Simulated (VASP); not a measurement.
Method: PBE GGA, VASP's PBE PAW potentials (set 64) (plane waves; VASP 6.6.1).

Input for VASP

**KPOINTS**
```
Automatic mesh
0
Gamma
14 14 2
0 0 0
```

File POSCAR:
```
Pt, (111) planes slid
1
    2.7718590000     0.0000000000     0.0000000000
   -1.3859290000     2.4005000000     0.0000000000
   -0.6929650000    -0.4000830000    20.3689170000
Pt
9
Direct
  0.0000330000   0.0000170000   0.0001000000
  0.7037370000   0.3518690000   0.1112110000
  0.4074410000   0.7037200000   0.2223220000
  0.1111440000   0.0555720000   0.3334330000
  0.8148480000   0.4074240000   0.4445440000
  0.5185520000   0.7592760000   0.5556560000
  0.2222560000   0.1111280000   0.6667670000
  0.9259590000   0.4629800000   0.7778780000
  0.6296630000   0.8148310000   0.8889890000
```

### INCAR
```
SYSTEM = Pt, (111) planes slid
PREC = Normal
ENCUT = 400
EDIFF = 1E-6
NELM = 100
ALGO = Normal
LREAL = Auto
LASPH = .TRUE.
ISMEAR = 1
SIGMA = 0.1
GGA = PE
LMAXMIX = 6
LWAVE = .FALSE.
LCHARG = .FALSE.
NELMIN = 4
SYMPREC = 1E-4
LVHAR = .TRUE.
LORBIT = 11
```

POTCAR, in this order: Pt (PBE.64 set). Program: vasp_std. Read from the step before: WAVECAR.

### Question
What will the output report for the number of irreducible k-points (NKPTS), largest plane-wave count, number of space-group operations, FFT grid (NGX, NGY, NGZ)?

### Answer

The number of irreducible k-points (NKPTS) comes out as 114 and the largest plane-wave count comes out as 2505. The number of space-group operations is 4 and the FFT grid (NGX, NGY, NGZ) is 14 × 14 × 100.

The cell is a supercell, built from Pt (fcc). VASP warned that the highest band is occupied, so more bands are needed.
